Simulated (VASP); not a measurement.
# Mo16Cl in VASP: single point with PBE+D3(BJ)

Aim: the single point of Mo16Cl with PBE+D3(BJ).

Everything below comes from runs of VASP 6.6.1. Logs are shortened: lines on timing, memory, paths and dates and some standing lists are left out, and cuts for length are marked.

## Step 1: The cell of the first run

The cell holds a slab with vacuum, 17 atoms: a = 6.300 Å, b = 5.456 Å, c = 23.182 Å, α = 90.00°, β = 90.00°, γ = 54.74°.

## Step 2: Single point, PBE+D3(BJ)

File INCAR:

```
  ALGO = Normal
  EDIFF = 1E-6
  ENCUT = 400
  GGA = PE
  GGA_COMPAT = F
  ISIF = 2
  ISMEAR = 1
  IVDW = 12
  LASPH = T
  LCHARG = F
  LREAL = F
  LWAVE = F
  NBANDS = 130
  NELM = 120
  NELMDL = -8
  PREC = Accurate
  SIGMA = 0.1
```

File KPOINTS:

```
k-points
0
Gamma
  1 2 1
```

File POSCAR:

```
Mo16Cl
1.0
    6.3000000000      0.0000000000      0.0000000000
    3.1500000000      4.4547727215      0.0000000000
    0.0000000000      0.0000000000     23.1821590822
Mo Cl
16 1
Direct
    0.7500000000      0.5000000000      0.1078415500
    0.2500000000      0.5000000000      0.1078415500
    0.7500000000      0.0000000000      0.1078415500
    0.2500000000      0.0000000000      0.1078415500
    0.0000000000      0.0000000000      0.2039234700
    0.5000000000      0.0000000000      0.2039234700
    0.0000000000      0.5000000000      0.2039234700
    0.5000000000      0.5000000000      0.2039234700
    0.7520194100      0.4954102300      0.2977067100
    0.2487922700      0.5022471500      0.2995138900
    0.7514204700     -0.0011684700      0.3000596600
    0.2494051600     -0.0011234800      0.3001484300
   -0.0113964000      0.0263126300      0.3939063700
    0.5107042800     -0.0176068400      0.3894234300
    0.0056959000      0.4937142700      0.3928750000
    0.5000847900      0.4894033000      0.3926795800
    0.1665105600     -0.3339619500      0.4755827600
```

Potentials or basis: VASP PAW PBE potentials, release 64 (Mo_sv, Cl).

Started as:

```sh
cat potpaw_PBE.64/Mo_sv/POTCAR potpaw_PBE.64/Cl/POTCAR > POTCAR
mpirun -np 1 vasp_std > vasp.out
```

OUTCAR:

```text
EDIFF = 1E-6
   ENCUT = 400
   GGA = PE
   ISIF = 2
   ISMEAR = 1
   IVDW = 12
   LASPH = T
   LREAL = F
   NELM = 120
   NELMDL = -8
   PREC = Accurate
 IVDW          = 12

 ion  position               nearest neighbor table
   1  0.750  0.500  0.108-   7 2.73   8 2.73   3 2.73   3 2.73   4 2.73   4 2.73   5 3.15   6 3.15
                             2 3.15   2 3.15
   2  0.250  0.500  0.108-   7 2.73   8 2.73   4 2.73   3 2.73   4 2.73   3 2.73   6 3.15   5 3.15
                             1 3.15   1 3.15
   3  0.750  0.000  0.108-   5 2.73   6 2.73   1 2.73   1 2.73   2 2.73   2 2.73   7 3.15   8 3.15
                             4 3.15   4 3.15
   4  0.250  0.000  0.108-   5 2.73   6 2.73   2 2.73   1 2.73   2 2.73   1 2.73   8 3.15   7 3.15
                             3 3.15   3 3.15
   5  0.000  0.000  0.204-  11 2.73  12 2.73   3 2.73   4 2.73   7 2.73   7 2.73   8 2.73   8 2.73
                             9 3.10  10 3.13   2 3.15   1 3.15   6 3.15   6 3.15
   6  0.500  0.000  0.204-   3 2.73   4 2.73   8 2.73   7 2.73   8 2.73   7 2.73  11 2.73  12 2.73
                             9 3.13  10 3.15   2 3.15   1 3.15   5 3.15   5 3.15
   7  0.000  0.500  0.204-   9 2.69  10 2.72   1 2.73   2 2.73   5 2.73   5 2.73   6 2.73   6 2.73
                            11 3.15   4 3.15   3 3.15   8 3.15   8 3.15  12 3.16
   8  0.500  0.500  0.204-   9 2.68  10 2.72   1 2.73   2 2.73   6 2.73   5 2.73   6 2.73   5 2.73
                            12 3.15   3 3.15   4 3.15   7 3.15   7 3.15  11 3.15
   9  0.752  0.495  0.298-   8 2.68   7 2.69  11 2.71  12 2.71  15 2.72  16 2.73  12 2.74  11 2.75
                            14 3.04  13 3.06   5 3.10   6 3.13  10 3.15  10 3.15
  10  0.249  0.502  0.300-  16 2.65  15 2.67  12 2.71  11 2.71   7 2.72   8 2.72  11 2.74  12 2.74
                            14 3.12   5 3.13   6 3.15   9 3.15   9 3.15  13 3.20
  11  0.751  0.999  0.300-  14 2.60  13 2.69   9 2.71  10 2.71   5 2.73   6 2.73  10 2.74   9 2.75
                            16 3.06  15 3.11  12 3.14   7 3.15   8 3.15  12 3.16
  12  0.249  0.999  0.300-  14 2.61  13 2.68  10 2.71   9 2.71   5 2.73   6 2.73  10 2.74   9 2.74
                            15 3.08  16 3.12  11 3.14   8 3.15   7 3.16  11 3.16
  13  0.989  0.026  0.394-  17 2.48  15 2.61  16 2.62  12 2.68  11 2.69  16 2.84  15 2.85   9 3.06
                            14 3.16  14 3.16  10 3.20
  14  0.511  0.982  0.389-  11 2.60  12 2.61  15 2.69  16 2.73  16 2.73  15 2.77   9 3.04  10 3.12
                            13 3.16  13 3.16
  15  0.006  0.494  0.393-  17 2.59  13 2.61  10 2.67  14 2.69   9 2.72  14 2.77  13 2.85  12 3.08
                            16 3.10  11 3.11  16 3.20
  16  0.500  0.489  0.393-  17 2.59  13 2.62  10 2.65   9 2.73  14 2.73  14 2.73  13 2.84  11 3.06
                            15 3.10  12 3.12  15 3.20
  17  0.167  0.666  0.476-  13 2.48  15 2.59  16 2.59

  LATTYP: Found a base centered orthorhombic cell.
 ALAT       =     6.3000000000
 B/A-ratio  =     1.4142135624
 C/A-ratio  =     3.6797077908

  Lattice vectors:

 A1 = (   3.1500000000,  -4.4547727215,   0.0000000000)
 A2 = (   3.1500000000,   4.4547727215,   0.0000000000)
 A3 = (   0.0000000000,   0.0000000000,  23.1821590822)

Analysis of symmetry for initial positions (statically):
=====================================================================
 Subroutine PRICEL returns:
 Original cell was already a primitive cell.
[... 158 lines left out ...]
   LEPSILON=     F    determine dielectric tensor
   LRPA    =     F    only Hartree local field effects (RPA)
 non-spin polarized calculation
 Methfessel and Paxton  Order N= 1 SIGMA  =   0.10
  energy-cutoff  :      400.00
  volume of cell :      650.61
 maximum number of plane-waves:     11860
 NGX is ok and might be reduce to    42
   NGX = 21   NGY = 17   NGZ = 75

 number of electron     231.0000007 magnetization

 Free energy of the ion-electron system (eV)
  ---------------------------------------------------
  ext. energy  EPLUGINS =         0.00000000
  ---------------------------------------------------
  free energy    TOTEN  =      -166.52742756 eV

  energy without entropy =     -166.53122410  energy(sigma->0) =     -166.52869308

 E-fermi :   2.5965     XC(G=0):  -6.2704

 val. band max:        2.5491490201   @ k =   0.0000   0.5000   0.0000
 cond. band min:       2.6412580838   @ k =   0.0000   0.5000   0.0000
 fundamental gap:      0.0921090637
 Fermi energy:         2.5965264849

 k-point     1 :       0.0000    0.0000    0.0000
  band No.  band energies     occupation
      1     -58.8200      2.00000
      2     -58.7026      2.00000
      3     -58.6213      2.00000
      4     -58.6073      2.00000
      5     -58.5881      2.00000
      6     -58.5605      2.00000
[... 119 lines left out ...]
    126       3.9935     -0.00000
    127       4.0362     -0.00000

 k-point     2 :       0.0000    0.5000    0.0000
  band No.  band energies     occupation
      1     -58.7053      2.00000
      2     -58.6879      2.00000
      3     -58.6280      2.00000
      4     -58.6098      2.00000
      5     -58.6027      2.00000
      6     -58.5823      2.00000
[... 119 lines left out ...]
    126       2.8400     -0.00308
    127       2.8772     -0.00053
 [bands above 127 left out]

------------------------ aborting loop because EDIFF is reached ----------------------------------------

 Edisp (eV)   -8.81084

 E8    (eV) :    -4.2679

  FORCE on cell =-STRESS in cart. coord.  units (eV):
  Direction    XX          YY          ZZ          XY          YZ          ZX
  --------------------------------------------------------------------------------------
  -------------------------------------------------------------------------------------
  Total     -21.40160    -2.76987   -15.04681     0.08970     0.61266    -0.09648
  in kB     -52.70319    -6.82104   -37.05399     0.22090     1.50872    -0.23759
  external pressure =      -32.19 kB  Pullay stress =        0.00 kB

 VOLUME and BASIS-vectors are now :
 -----------------------------------------------------------------------------
  energy-cutoff  :      400.00
  volume of cell :      650.61
      direct lattice vectors                 reciprocal lattice vectors
     6.300000000  0.000000000  0.000000000     0.158730159 -0.112239172  0.000000000
     3.150000000  4.454772722  0.000000000     0.000000000  0.224478343  0.000000000
     0.000000000  0.000000000 23.182159082     0.000000000  0.000000000  0.043136621

 POSITION                                       TOTAL-FORCE (eV/Angst)
 -----------------------------------------------------------------------------------
      6.30000      2.22739      2.50000         0.029222     -0.448404      0.773310
      3.15000      2.22739      2.50000         0.031374     -0.248859      1.093634
      4.72500      0.00000      2.50000         0.069918      0.265683      0.905075
      1.57500      0.00000      2.50000        -0.126833      0.275669      0.925706
      0.00000      0.00000      4.72739        -0.028011     -0.001310     -0.645537
      3.15000      0.00000      4.72739        -0.027601      0.412725     -0.692022
[... 9 lines left out ...]
      4.69215      2.18018      9.10316         0.417576     -0.732436     -0.444942
      3.14704      2.96705     11.02504        -0.008644      0.127767      0.161496
 -----------------------------------------------------------------------------------
    total drift:                                0.000136      0.000253      0.000628

  FREE ENERGIE OF THE ION-ELECTRON SYSTEM (eV)
  ---------------------------------------------------
  free  energy   TOTEN  =      -175.3382675978 eV

  energy  without entropy=     -175.3420641369  energy(sigma->0) =     -175.33953311
```

OSZICAR:

```text
N       E                     dE             d eps       ncg     rms          rms(c)
DAV:   1     0.224748434120E+04    0.22475E+04   -0.13477E+05   688   0.135E+03
DAV:   2    -0.684321226936E+02   -0.23159E+04   -0.22772E+04   598   0.449E+02
DAV:   3    -0.172210560435E+03   -0.10378E+03   -0.10006E+03   704   0.755E+01
[... 34 lines left out ...]
DAV:  38    -0.166527413154E+03   -0.15224E-04   -0.26231E-07   352   0.156E-03    0.649E-04
DAV:  39    -0.166527421380E+03   -0.82255E-05   -0.13558E-07   344   0.968E-04    0.455E-04
DAV:  40    -0.166527426260E+03   -0.48802E-05   -0.15821E-07   352   0.876E-04    0.584E-04
DAV:  41    -0.166527427334E+03   -0.10740E-05   -0.31602E-08   328   0.566E-04    0.163E-04
DAV:  42    -0.166527427563E+03   -0.22855E-06    0.22984E-09   320   0.265E-04
   1 F= -.17533827E+03 E0= -.17533953E+03  d E =0.379654E-02
```

stdout:

```text
POSCAR found type information on POSCAR MoCl
 POSCAR found :  2 types and      17 ions
 scaLAPACK will be used
 -----------------------------------------------------------------------------
|                                                                             |
|                                                                             |
|     You have a (more or less) 'large supercell' and for larger cells it     |
|     might be more efficient to use real-space projection operators.         |
|     Therefore, try LREAL= Auto in the INCAR file.                           |
|     Mind: For very accurate calculation, you might also keep the            |
|     reciprocal projection scheme (i.e. LREAL=.FALSE.).                      |
|                                                                             |
 -----------------------------------------------------------------------------

 LDA part: xc-table for (Slater+PW92), standard interpolation
 POSCAR, INCAR and KPOINTS ok, starting setup
 FFT: planning ... GRIDC
 FFT: planning ... GRID_SOFT
 FFT: planning ... GRID
 WAVECAR not read
 entering main loop
```

Run time: 9.2 min. Hardware: 1 thread of Intel Xeon (Emerald Rapids), shared host; peak memory 0.59 GiB.

What came out:

* Free energy: -175.3383 eV
* Largest force: 1.323 eV/Å
* Band gap on the k mesh: zero (an odd number of electrons rules out a gap without spin polarisation)
* Dispersion energy per atom: -0.518 eV

Forces on the atoms (eV/Å):
```
Mo   0.029 -0.448  0.773
Mo   0.031 -0.249  1.094
Mo   0.070  0.266  0.905
Mo  -0.127  0.276  0.926
Mo  -0.028 -0.001 -0.646
Mo  -0.028  0.413 -0.692
Mo   0.246 -0.121 -0.565
Mo  -0.195 -0.139 -0.571
Mo  -0.101 -0.214 -0.184
Mo  -0.084  0.065  0.231
Mo   0.306  0.048 -0.017
Mo  -0.087  0.076 -0.007
Mo   0.188  0.602 -0.039
Mo   0.136  1.011 -0.471
Mo  -0.765 -0.980 -0.453
Mo   0.418 -0.732 -0.445
Cl  -0.009  0.128  0.161
```

Caveat: the k points lie up to 1.00 Å⁻¹ apart, too coarse for converged energies and pressures of a metal; there is no dipole correction, which matters where the two faces differ.

The gap in the log of VASP goes by the Fermi energy; the results here count the filled bands.